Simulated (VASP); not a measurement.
# YP in VASP: notebook

The runs below take YP through single point, with PBE.

Everything below comes from runs of VASP 6.6.1. Logs are shortened: lines on timing, memory, paths and dates and some standing lists are left out, and cuts for length are marked.

## Step 1: The cell of the first run

Symmetry: I-4m2, No. 119, tetragonal system. Conventional cell: a = 4.359 Å, b = 4.359 Å, c = 6.487 Å, α = 90.00°, β = 90.00°, γ = 90.00°. Within 3.6 Å of Y (site symmetry -4m2) lie 4 P at 2.72 Å. P (site symmetry -4m2) has 4 Y at 2.72 Å within 3.6 Å.

## Step 2: Single point, PBE (epitaxial xy strain -2.0%)

The input, INCAR:

```
SYSTEM = YP
ALGO = Normal
EDIFF = 1E-6
ENCUT = 500
GGA = PE
GGA_COMPAT = .False.
ISIF = 2
ISMEAR = 0
LASPH = .True.
LCHARG = .False.
LREAL = .False.
LWAVE = .False.
NBANDS = 15
NELM = 120
PREC = Accurate
SIGMA = 0.01
```

The input, KPOINTS:

```
k-points
0
Gamma
  4 4 4
  0 0 0
```

The input, POSCAR:

```
YP
1.0
    0.0000000000      3.0819976837      3.2433252567
    3.0819976837      0.0000000000      3.2433252567
    3.0819976837      3.0819976837      0.0000000000
Y P
1 1
Direct
    0.0000000000      0.0000000000      0.0000000000
    0.2500000000      0.2500000000      0.2500000000
```

Potentials or basis: VASP PAW PBE potentials, release 64 (Y_sv, P).

Launch:

```
$ cat potpaw_PBE.64/Y_sv/POTCAR potpaw_PBE.64/P/POTCAR > POTCAR
$ mpirun -np 1 vasp_std > vasp.out
```

OUTCAR:

```text
SYSTEM = YP
   EDIFF = 1E-6
   ENCUT = 500
   GGA = PE
   ISIF = 2
   ISMEAR = 0
   LASPH = .True.
   LREAL = .False.
   NELM = 120
   PREC = Accurate

 ion  position               nearest neighbor table
   1  0.000  0.000  0.000-   2 2.72   2 2.72   2 2.72   2 2.72
   2  0.250  0.250  0.250-   1 2.72   1 2.72   1 2.72   1 2.72

  LATTYP: Found a body centered tetragonal cell.
 ALAT       =     4.3586029235
 C/A-ratio  =     1.4882407568

  Lattice vectors:

 A1 = (  -3.0819976837,   0.0000000000,   3.2433252567)
 A2 = (   3.0819976837,   0.0000000000,   3.2433252567)
 A3 = (   0.0000000000,   3.0819976837,  -3.2433252567)

Analysis of symmetry for initial positions (statically):
=====================================================================
 Subroutine PRICEL returns:
 Original cell was already a primitive cell.

 Routine SETGRP: Setting up the symmetry group for a
 body centered tetragonal supercell.

 Subroutine GETGRP returns: Found  8 space group operations
 (whereof  8 operations were pure point group operations)
 out of a pool of 16 trial point group operations.

The static configuration has the point symmetry D_2d.

Analysis of symmetry for dynamics (positions and initial velocities):
=====================================================================
 Subroutine PRICEL returns:
 Original cell was already a primitive cell.

 Routine SETGRP: Setting up the symmetry group for a
 body centered tetragonal supercell.

 Subroutine GETGRP returns: Found  8 space group operations
 (whereof  8 operations were pure point group operations)
 out of a pool of 16 trial point group operations.

The dynamic configuration has the point symmetry D_2d.

 Subroutine INISYM returns: Found  8 space group operations
 (whereof  8 operations are pure point group operations),
 and found     1 'primitive' translations

----------------------------------------------------------------------------------------

                                     Primitive cell

  volume of cell :      61.6148

  direct lattice vectors                    reciprocal lattice vectors
     0.000000000  3.081997684  3.243325257    -0.162232439  0.162232439  0.154162768
     3.081997684  0.000000000  3.243325257     0.162232439 -0.162232439  0.154162768
     3.081997684  3.081997684  0.000000000     0.162232439  0.162232439 -0.154162768

  length of vectors
     4.474133262  4.474133262  4.358602923     0.276414340  0.276414340  0.276414340

  position of ions in fractional coordinates (direct lattice)
     0.000000000  0.000000000  0.000000000
     0.250000000  0.250000000  0.250000000

  ion indices of the primitive-cell ions
   primitive index   ion index
                 1           1
                 2           2

----------------------------------------------------------------------------------------

 KPOINTS: k-points

Automatic generation of k-mesh.
 Grid dimensions read from file:
 generate k-points for:    4    4    4

 Generating k-lattice:

  Cartesian coordinates                     Fractional coordinates (reciprocal lattice)
    -0.040558110  0.040558110  0.038540692     0.250000000 -0.000000000  0.000000000
     0.040558110 -0.040558110  0.038540692    -0.000000000  0.250000000  0.000000000
     0.040558110  0.040558110 -0.038540692     0.000000000  0.000000000  0.250000000

  Length of vectors
     0.069103585  0.069103585  0.069103585

  Shift w.r.t. Gamma in fractional coordinates (k-lattice)
     0.000000000  0.000000000  0.000000000

 Subroutine IBZKPT returns following result:
 ===========================================

 Found     13 irreducible k-points:

 Following reciprocal coordinates:
            Coordinates               Weight
  0.000000  0.000000  0.000000      1.000000
  0.250000 -0.000000  0.000000      8.000000
  0.500000 -0.000000  0.000000      4.000000
  0.250000  0.250000  0.000000      2.000000
  0.500000  0.250000  0.000000      8.000000
 -0.250000  0.250000  0.000000      4.000000
  0.500000  0.500000  0.000000      1.000000
  0.250000  0.000000  0.250000      4.000000
  0.500000 -0.000000  0.250000     16.000000
 -0.250000  0.000000  0.250000      8.000000
 -0.250000  0.500000  0.250000      4.000000
  0.500000  0.000000  0.500000      2.000000
 -0.250000  0.250000  0.500000      2.000000
   k-points           NKPTS =     13   k-points in BZ     NKDIM =     13   number of bands    NBANDS=     15
   number of dos      NEDOS =    301   number of ions     NIONS =      2
   total plane-waves  NPLWV =  41472
   dimension x,y,z NGX =    36 NGY =   36 NGZ =   32
   dimension x,y,z NGXF=    72 NGYF=   72 NGZF=   64
   ions per type =               1   1
   NGX,Y,Z   is equivalent  to a cutoff of  13.38, 13.38, 12.21 a.u.
   NGXF,Y,Z  is equivalent  to a cutoff of  26.75, 26.75, 24.41 a.u.
 SYSTEM =  YP
   PREC   = accura    normal or accurate (medium, high low for compatibility)
   ISTART =      0    job   : 0-new  1-cont  2-samecut
   ICHARG =      2    charge: 1-file 2-atom 10-const
   ISPIN  =      1    spin polarized calculation?
   LNONCOLLINEAR =      F non collinear calculations
   LSORBIT =      F    spin-orbit coupling
   LASPH  =      T    aspherical Exc in radial PAW
   ENCUT  =  500.0 eV  36.75 Ry    6.06 a.u.   8.16  8.16  7.95*2*pi/ulx,y,z
   NELM   =    120;   NELMIN=  2; NELMDL= -5     # of ELM steps
   EDIFF  = 0.1E-05   stopping-criterion for ELM
   LREAL  =      F    real-space projection
   EDIFFG = 0.1E-04   stopping-criterion for IOM
   NSW    =      0    number of steps for IOM
   IBRION =     -1    ionic relax: 0-MD 1-quasi-New 2-CG
   NFREE  =      0    steps in history (QN), initial steepest desc. (CG)
   ISIF   =      2    stress and relaxation
   ISYM   =      2    0-nonsym 1-usesym 2-fastsym
   POTIM  = 0.5000    time-step for ionic-motion
   TEBEG  =    0.0;   TEEND  =   0.0 temperature during run
   PSTRESS=    0.0 pullay stress
   NELECT =      16.0000    total number of electrons
   NUPDOWN=      -1.0000    fix difference up-down
   EMIN   =  10.00;   EMAX   =-10.00  energy-range for DOS
   EFERMI =   0.00;   METHOD = LEGACY
   ISMEAR =     0;   SIGMA  =   0.01  broadening in eV -4-tet -1-fermi 0-gaus
   EFERMI_NEDOS =   21; number of points for ismear=-14 and -15
   IALGO  =     38    algorithm
   IMIX   =      4    mixing-type and parameters
     AMIX     =   0.40;   BMIX     =  1.00
     AMIX_MAG =   1.60;   BMIX_MAG =  1.00
  volume/ion in A,a.u.               =      30.81       207.90
  Fermi-wavevector in a.u.,A,eV,Ry     =   1.044447  1.973719 14.842184  1.090870
  Thomas-Fermi vector in A             =   2.179200
   LORBIT       =      0    0 simple, 1 ext, 2 COOP (PROOUT), +10 PAW based schemes
   GGA     = PE    functional components
   LHFCALC =     F    Hartree Fock is set to
   AEXX    =    0.0000 exact exchange contribution
   IVDW    =     0    specifies the selected vdW correction
   LEPSILON=     F    determine dielectric tensor
   LRPA    =     F    only Hartree local field effects (RPA)
 non-spin polarized calculation
 Gauss-broadening in eV      SIGMA  =   0.01
  energy-cutoff  :      500.00
  volume of cell :       61.61
 maximum number of plane-waves:      1588
 NGX is ok and might be reduce to    36
   NGX = 17   NGY = 17   NGZ = 15

 number of electron      16.0000000 magnetization

 Free energy of the ion-electron system (eV)
  ---------------------------------------------------
  ext. energy  EPLUGINS =         0.00000000
  ---------------------------------------------------
  free energy    TOTEN  =       -14.03626970 eV

  energy without entropy =      -14.03626970  energy(sigma->0) =      -14.03626970

 E-fermi :   1.6632     XC(G=0):  -8.5343

 val. band max:        1.6075592141   @ k =   0.5000   0.5000   0.0000
 cond. band min:       3.0343234167   @ k =   0.5000   0.5000   0.0000
 fundamental gap:      1.4267642026
 Fermi energy:         1.6631810562

 k-point     1 :       0.0000    0.0000    0.0000
  band No.  band energies     occupation
      1     -40.0829      2.00000
      2     -20.0627      2.00000
      3     -20.0627      2.00000
      4     -20.0465      2.00000
      5      -7.0805      2.00000
      6       0.6189      2.00000
      7       0.7051      2.00000
      8       0.7051      2.00000
      9       4.4338      0.00000
     10       4.7880      0.00000
     11       5.0815      0.00000
     12       8.1863      0.00000
     13       8.5680      0.00000
     14       8.5680      0.00000
     15      10.3433      0.00000

 k-point     2 :       0.2500   -0.0000    0.0000
  band No.  band energies     occupation
      1     -40.0807      2.00000
      2     -20.1075      2.00000
      3     -20.0678      2.00000
      4     -20.0579      2.00000
      5      -6.7610      2.00000
      6       0.0475      2.00000
      7       0.7970      2.00000
      8       0.9136      2.00000
      9       4.6468      0.00000
     10       4.8519      0.00000
     11       5.8705      0.00000
     12       7.2853      0.00000
     13       8.2790      0.00000
     14       8.2975      0.00000
     15       8.8782      0.00000

 k-point     3 :       0.5000   -0.0000    0.0000
  band No.  band energies     occupation
      1     -40.0785      2.00000
      2     -20.1543      2.00000
      3     -20.0730      2.00000
      4     -20.0664      2.00000
      5      -6.4332      2.00000
      6      -0.1975      2.00000
      7       0.8837      2.00000
      8       1.0827      2.00000
      9       5.0295      0.00000
     10       5.2839      0.00000
     11       5.3854      0.00000
     12       6.5778      0.00000
     13       6.8000      0.00000
     14       7.0184      0.00000
     15      10.7348      0.00000
[... 145 lines left out ...]
 k-point    12 :       0.5000    0.0000    0.5000
  band No.  band energies     occupation
      1     -40.0768      2.00000
      2     -20.1598      2.00000
      3     -20.1029      2.00000
      4     -20.0756      2.00000
      5      -6.2127      2.00000
      6      -0.4954      2.00000
      7       1.4005      2.00000
      8       1.4859      2.00000
      9       3.1864      0.00000
     10       4.9725      0.00000
     11       6.0822      0.00000
     12       6.1059      0.00000
     13       6.1113      0.00000
     14      10.2303      0.00000
     15      11.1070      0.00000

 k-point    13 :      -0.2500    0.2500    0.5000
  band No.  band energies     occupation
      1     -40.0768      2.00000
      2     -20.1451      2.00000
      3     -20.1177      2.00000
      4     -20.0758      2.00000
      5      -6.2135      2.00000
      6       0.2533      2.00000
      7       0.3988      2.00000
      8       1.4045      2.00000
      9       3.1531      0.00000
     10       4.7909      0.00000
     11       5.9925      0.00000
     12       6.3643      0.00000
     13       7.3860      0.00000
     14      10.3923      0.00000
     15      10.4823      0.00000

------------------------ aborting loop because EDIFF is reached ----------------------------------------

  FORCE on cell =-STRESS in cart. coord.  units (eV):
  Direction    XX          YY          ZZ          XY          YZ          ZX
  --------------------------------------------------------------------------------------
  -------------------------------------------------------------------------------------
  Total        0.2244908      0.2244908     -0.0132714      0.0000000      0.0000000     -0.0000000
  in kB        5.8374625      5.8374625     -0.3450981      0.0000000      0.0000000     -0.0000000
  external PRESSURE =       3.7766090 kB  Pullay stress =       0.0000000 kB

 VOLUME and BASIS-vectors are now :
 -----------------------------------------------------------------------------
  energy-cutoff  :      500.00
  volume of cell :       61.61
      direct lattice vectors                 reciprocal lattice vectors
     0.000000000  3.081997684  3.243325257    -0.162232439  0.162232439  0.154162768
     3.081997684  0.000000000  3.243325257     0.162232439 -0.162232439  0.154162768
     3.081997684  3.081997684  0.000000000     0.162232439  0.162232439 -0.154162768

 POSITION                                       TOTAL-FORCE (eV/Angst)
 -----------------------------------------------------------------------------------
      0.00000      0.00000      0.00000        -0.000000     -0.000000      0.000000
      1.54100      1.54100      1.62166         0.000000      0.000000      0.000000
 -----------------------------------------------------------------------------------
    total drift:                               -0.000000     -0.000000      0.000000

  FREE ENERGIE OF THE ION-ELECTRON SYSTEM (eV)
  ---------------------------------------------------
  free  energy   TOTEN  =       -14.0362696972 eV

  energy  without entropy=      -14.0362696972  energy(sigma->0) =      -14.03626970
```

It took 10 s on 1 thread of Intel Xeon Platinum 8488C (Sapphire Rapids), shared host; peak memory 0.21 GiB.

What came out:

```yaml
Free_energy: -14.0363 eV
Pressure: 0.4 GPa
Band_gap_on_the_k_mesh: 1.43 eV
```

Stress tensor (GPa, compression positive):
```
 0.58  0.00  0.00
 0.00  0.58  0.00
 0.00  0.00 -0.03
```

Caveat: the k points lie up to 0.43 Å⁻¹ apart; the cell differs from its parent crystal (epitaxial xy strain -2.0%); the structure was generated, so it needn't be the stable form of YP. A k mesh can miss the band edges.

## Step 3: Single point, PBE (strain along [111] +2.5%)

The input, INCAR:

```
ALGO = Normal
EDIFF = 1E-6
ENCUT = 500
GGA = PE
GGA_COMPAT = F
ISIF = 2
ISMEAR = 0
LASPH = T
LCHARG = F
LREAL = F
LWAVE = F
NBANDS = 15
NELM = 120
PREC = Accurate
SIGMA = 0.01
```

The input, KPOINTS:

```
k-points
0
Gamma
  4 4 4
```

The input, POSCAR:

```
YP
1.0
    0.0524149266      3.1973105222      3.1973105222
    3.1973105222      0.0524149266      3.1973105222
    3.1973105222      3.1973105222      0.0524149266
Y P
1 1
Direct
    0.0014831823      0.0014831823      0.0014831823
    0.2485168177      0.2485168177      0.2485168177
```

Potentials or basis: VASP PAW PBE potentials, release 64 (Y_sv, P).

Launch:

```
$ cat potpaw_PBE.64/Y_sv/POTCAR potpaw_PBE.64/P/POTCAR > POTCAR
$ mpirun -np 1 vasp_std > vasp.out
```

Run time: 11 s. Hardware: 1 thread of Intel Xeon Platinum 8488C (Sapphire Rapids), shared host; peak memory 0.22 GiB.

Results (log left out):

```
Free energy            : -14.0311 eV
Pressure               : -1.4 GPa
Largest force          : 0.004 eV/Å
Band gap on the k mesh : 1.63 eV
```

Forces on the atoms (eV/Å):
```
Y    0.002  0.002  0.002
P   -0.002 -0.002 -0.002
```

Stress tensor (GPa, compression positive):
```
-1.40 -0.27 -0.27
-0.27 -1.40 -0.27
-0.27 -0.27 -1.40
```

Levels at points of the mesh, in eV from the valence-band top:
| k point | band 5 | band 6 | band 7 | band 8 | band 9 | band 10 | band 11 | band 12 |
| --- | --- | --- | --- | --- | --- | --- | --- | --- |
| (0.00, 0.00, 0.00) | -8.52 | -0.88 | -0.77 | -0.77 | 2.86 | 3.33 | 3.33 | 6.74 |
| (0.50, 0.00, 0.00) | -7.92 | -1.66 | -0.54 | -0.51 | 3.45 | 3.67 | 3.81 | 5.04 |
| (0.50, 0.50, 0.00) | -7.72 | -1.98 | -0.08 | 0.00 | 1.63 | 3.39 | 4.41 | 4.43 |
| (0.50, 0.50, 0.50) | -7.93 | -1.74 | -0.46 | -0.46 | 3.44 | 3.69 | 3.69 | 5.11 |

Caveat: the k points lie up to 0.43 Å⁻¹ apart; the cell differs from its parent crystal (strain along [111] +2.5%); the structure was generated, so it needn't be the stable form of YP.

[end of part 1 of 2]
